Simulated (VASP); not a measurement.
# ScPd (Pm-3m) in VASP: single point with PBEsol

Aim: the single point of ScPd with PBEsol.

All numbers are computed with VASP 6.6.1; they aren't measurements. Logs are shortened: lines on timing, memory, paths and dates and some standing lists are left out, and cuts for length are marked.

### Step 1. The cell of the first run

Symmetry: Pm-3m, No. 221, cubic system. Conventional cell: a = 3.268 Å, b = 3.268 Å, c = 3.268 Å, α = 90.00°, β = 90.00°, γ = 90.00°. Within 3.7 Å of Sc (site symmetry m-3m) lie 8 Pd at 2.83 Å and 6 Sc at 3.27 Å. Pd (site symmetry m-3m) has 8 Sc at 2.83 Å and 6 Pd at 3.27 Å within 3.7 Å.

### Step 2. Single point, PBEsol (17.46 Å³/atom)

INCAR

```
SYSTEM = ScPd
ALGO     = Normal         ! electronic algorithm
EDIFF    = 1E-7           ! SCF threshold, eV
ENCUT    = 520            ! plane-wave cutoff, eV
GGA      = PS             ! functional
ISIF     = 2              ! what is computed and relaxed
ISMEAR   = 0              ! smearing method
LASPH    = .True.         ! aspherical terms in the spheres
LCHARG   = .False.        ! write CHGCAR
LREAL    = .False.        ! projectors in reciprocal space
LWAVE    = .False.        ! write WAVECAR
NBANDS   = 18             ! bands
NELM     = 80             ! most SCF steps
PREC     = Accurate       ! precision mode
SIGMA    = 0.05           ! smearing width, eV
```

KPOINTS

```
k-points
0
Gamma
  10 10 10
  0 0 0
```

POSCAR

```
ScPd
1.0
    3.2683626003      0.0000000000      0.0000000000
    0.0000000000      3.2683626003      0.0000000000
    0.0000000000      0.0000000000      3.2683626003
Sc Pd
1 1
Direct
    0.0000000000      0.0000000000      0.0000000000
    0.5000000000      0.5000000000      0.5000000000
```

Potentials or basis: VASP PAW PBE potentials, release 64 (Sc_sv, Pd).

On the command line:

```console
$ cat potpaw_PBE.64/Sc_sv/POTCAR potpaw_PBE.64/Pd/POTCAR > POTCAR
$ mpirun -np 1 vasp_std > vasp.out
```

OUTCAR:

```text
SYSTEM = ScPd
   EDIFF = 1E-7
   ENCUT = 520
   GGA = PS
   ISIF = 2
   ISMEAR = 0
   LASPH = .True.
   LREAL = .False.
   NELM = 80
   PREC = Accurate

 ion  position               nearest neighbor table
   1  0.000  0.000  0.000-   2 2.83   2 2.83   2 2.83   2 2.83   2 2.83   2 2.83   2 2.83   2 2.83

   2  0.500  0.500  0.500-   1 2.83   1 2.83   1 2.83   1 2.83   1 2.83   1 2.83   1 2.83   1 2.83

  LATTYP: Found a simple cubic cell.
 ALAT       =     3.2683626003

  Lattice vectors:

 A1 = (   3.2683626003,   0.0000000000,   0.0000000000)
 A2 = (   0.0000000000,   3.2683626003,   0.0000000000)
 A3 = (   0.0000000000,   0.0000000000,   3.2683626003)

Analysis of symmetry for initial positions (statically):
=====================================================================
 Subroutine PRICEL returns:
 Original cell was already a primitive cell.

 Routine SETGRP: Setting up the symmetry group for a
 simple cubic supercell.

 Subroutine GETGRP returns: Found 48 space group operations
 (whereof 48 operations were pure point group operations)
 out of a pool of 48 trial point group operations.

The static configuration has the point symmetry O_h .

Analysis of symmetry for dynamics (positions and initial velocities):
=====================================================================
 Subroutine PRICEL returns:
 Original cell was already a primitive cell.

 Routine SETGRP: Setting up the symmetry group for a
 simple cubic supercell.

 Subroutine GETGRP returns: Found 48 space group operations
 (whereof 48 operations were pure point group operations)
 out of a pool of 48 trial point group operations.

The dynamic configuration has the point symmetry O_h .

 Subroutine INISYM returns: Found 48 space group operations
 (whereof 48 operations are pure point group operations),
 and found     1 'primitive' translations

----------------------------------------------------------------------------------------

                                     Primitive cell

  volume of cell :      34.9133

  direct lattice vectors                    reciprocal lattice vectors
     3.268362600  0.000000000  0.000000000     0.305963604  0.000000000  0.000000000
     0.000000000  3.268362600  0.000000000     0.000000000  0.305963604  0.000000000
     0.000000000  0.000000000  3.268362600     0.000000000  0.000000000  0.305963604

  length of vectors
     3.268362600  3.268362600  3.268362600     0.305963604  0.305963604  0.305963604

  position of ions in fractional coordinates (direct lattice)
     0.000000000  0.000000000  0.000000000
     0.500000000  0.500000000  0.500000000
[... 77 lines left out ...]
   EDIFF  = 0.1E-06   stopping-criterion for ELM
   LREAL  =      F    real-space projection
   EDIFFG = 0.1E-05   stopping-criterion for IOM
   NSW    =      0    number of steps for IOM
   IBRION =     -1    ionic relax: 0-MD 1-quasi-New 2-CG
   NFREE  =      0    steps in history (QN), initial steepest desc. (CG)
   ISIF   =      2    stress and relaxation
   ISYM   =      2    0-nonsym 1-usesym 2-fastsym
   POTIM  = 0.5000    time-step for ionic-motion
   TEBEG  =    0.0;   TEEND  =   0.0 temperature during run
   PSTRESS=    0.0 pullay stress
   NELECT =      21.0000    total number of electrons
   NUPDOWN=      -1.0000    fix difference up-down
   EMIN   =  10.00;   EMAX   =-10.00  energy-range for DOS
   EFERMI =   0.00;   METHOD = LEGACY
   ISMEAR =     0;   SIGMA  =   0.05  broadening in eV -4-tet -1-fermi 0-gaus
   EFERMI_NEDOS =   21; number of points for ismear=-14 and -15
   IALGO  =     38    algorithm
   IMIX   =      4    mixing-type and parameters
     AMIX     =   0.40;   BMIX     =  1.00
     AMIX_MAG =   1.60;   BMIX_MAG =  1.00
  volume/ion in A,a.u.               =      17.46       117.80
  Fermi-wavevector in a.u.,A,eV,Ry     =   1.381925  2.611459 25.983260  1.909716
  Thomas-Fermi vector in A             =   2.506664
   LORBIT       =      0    0 simple, 1 ext, 2 COOP (PROOUT), +10 PAW based schemes
   GGA     = PS    functional components
   LHFCALC =     F    Hartree Fock is set to
   AEXX    =    0.0000 exact exchange contribution
   IVDW    =     0    specifies the selected vdW correction
   LEPSILON=     F    determine dielectric tensor
   LRPA    =     F    only Hartree local field effects (RPA)
 non-spin polarized calculation
 Gauss-broadening in eV      SIGMA  =   0.05
  energy-cutoff  :      520.00
  volume of cell :       34.91
 maximum number of plane-waves:       968
   NGX = 13   NGY = 13   NGZ = 13

 number of electron      21.0000002 magnetization

 Free energy of the ion-electron system (eV)
  ---------------------------------------------------
  ext. energy  EPLUGINS =         0.00000000
  ---------------------------------------------------
  free energy    TOTEN  =       -14.33033208 eV

  energy without entropy =      -14.32821537  energy(sigma->0) =      -14.32927372

 E-fermi :   7.4752     XC(G=0): -11.9355

 val. band max:        7.4691276164   @ k =   0.4000   0.4000   0.3000
 cond. band min:       7.4919563882   @ k =   0.4000   0.2000   0.2000
 fundamental gap:      0.0228287717
 Fermi energy:         7.4751659453

 k-point     1 :       0.0000    0.0000    0.0000
  band No.  band energies     occupation
      1     -42.1570      2.00000
      2     -20.7718      2.00000
      3     -20.7718      2.00000
      4     -20.7718      2.00000
      5       0.5817      2.00000
      6       2.6651      2.00000
[... 481 lines left out ...]
      5       2.2193      2.00000
      6       3.2282      2.00000
[... 10 lines left out ...]
     17      17.3527      0.00000
     18      17.6514      0.00000

 [... further k-points ...]

------------------------ aborting loop because EDIFF is reached ----------------------------------------

  FORCE on cell =-STRESS in cart. coord.  units (eV):
  Direction    XX          YY          ZZ          XY          YZ          ZX
  --------------------------------------------------------------------------------------
  -------------------------------------------------------------------------------------
  Total        0.0358619      0.0358619      0.0358619     -0.0000000     -0.0000000      0.0000000
  in kB        1.6457086      1.6457086      1.6457086     -0.0000000     -0.0000000      0.0000000
  external PRESSURE =       1.6457086 kB  Pullay stress =       0.0000000 kB

 VOLUME and BASIS-vectors are now :
 -----------------------------------------------------------------------------
  energy-cutoff  :      520.00
  volume of cell :       34.91
      direct lattice vectors                 reciprocal lattice vectors
     3.268362600  0.000000000  0.000000000     0.305963604  0.000000000  0.000000000
     0.000000000  3.268362600  0.000000000     0.000000000  0.305963604  0.000000000
     0.000000000  0.000000000  3.268362600     0.000000000  0.000000000  0.305963604

 POSITION                                       TOTAL-FORCE (eV/Angst)
 -----------------------------------------------------------------------------------
      0.00000      0.00000      0.00000         0.000000      0.000000      0.000000
      1.63418      1.63418      1.63418         0.000000      0.000000      0.000000
 -----------------------------------------------------------------------------------
    total drift:                                0.000000      0.000000     -0.000000

  FREE ENERGIE OF THE ION-ELECTRON SYSTEM (eV)
  ---------------------------------------------------
  free  energy   TOTEN  =       -14.3303320786 eV

  energy  without entropy=      -14.3282153655  energy(sigma->0) =      -14.32927372
```

stdout:

```text
POSCAR found type information on POSCAR ScPd
 POSCAR found :  2 types and       2 ions
 scaLAPACK will be used
 -----------------------------------------------------------------------------
|                                                                             |
|                                                                             |
|     You enforced a specific xc type in the INCAR file but a different       |
|     I HOPE YOU KNOW WHAT YOU ARE DOING!                                     |
|                                                                             |
 -----------------------------------------------------------------------------

 LDA part: xc-table for (Slater+PW92), standard interpolation
 POSCAR, INCAR and KPOINTS ok, starting setup
 FFT: planning ... GRIDC
 FFT: planning ... GRID_SOFT
 FFT: planning ... GRID
 WAVECAR not read
 entering main loop
```

Run time: 23 s. Hardware: 1 thread of Intel Xeon Platinum 8259CL at 2.50GHz (Skylake/Cascade Lake), shared host; peak memory 0.16 GiB.

Results:

- Free energy: -14.3303 eV
- Pressure: 0.2 GPa
- Band gap on the k mesh: zero (an odd number of electrons rules out a gap without spin polarisation)

Levels at points of the mesh, in eV from the Fermi level:
| k point | band 7 | band 8 | band 9 | band 10 | band 11 | band 12 | band 13 | band 14 |
| --- | --- | --- | --- | --- | --- | --- | --- | --- |
| (0.00, 0.00, 0.00) | -4.81 | -2.92 | -2.92 | -2.92 | 1.15 | 1.15 | 3.30 | 3.30 |
| (0.50, 0.00, 0.00) | -3.21 | -3.21 | -3.10 | -2.64 | -0.74 | -0.03 | 1.31 | 1.31 |
| (0.50, 0.50, 0.00) | -3.73 | -3.73 | -2.02 | -0.59 | 0.60 | 0.60 | 1.64 | 3.14 |
| (0.50, 0.50, 0.50) | -4.07 | -1.98 | -1.98 | -1.20 | -1.20 | -1.20 | 3.70 | 3.70 |

Caveat: the PAW data sets were made with another functional, which shifts forces and pressure a little.

The gap in the log of VASP goes by the Fermi energy; the results here count the filled bands.